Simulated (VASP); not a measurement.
Input:

```
CELL_PARAMETERS angstrom
      0.00000     2.25498     2.25498
      2.25498     0.00000     2.25498
      2.25498     2.25498     0.00000
ATOMIC_POSITIONS crystal
  Nb 0.00000 0.00000 0.00000
  C  0.50000 0.50000 0.50000
```

Method: MS2 meta-GGA, VASP's PBE PAW potentials (set 64) (plane waves; VASP). Numerical set-up: 520 eV cut-off, 14×14×14 Γ-centred mesh, first-order Methfessel-Paxton smearing of 0.10 eV, potentials Nb_sv C.

Task: Estimate the energy per atom (σ→0), pressure, band gap (on the k-mesh) with the smallest direct gap where there is one.

Result: 
```
Property                                                     Value
------------------------  ----------------------------------------
band gap (on the k-mesh)  none (metal, semimetal or under 0.01 eV)
energy per atom (σ→0)                              -10.982 eV/atom
pressure                                                 -8.73 GPa
```

The compound is NbC in the rock salt structure. This cell is one point of a volume scan, at 1.03 of the reference volume. The electron count is odd and the run is not spin-polarised, which forces a metal.
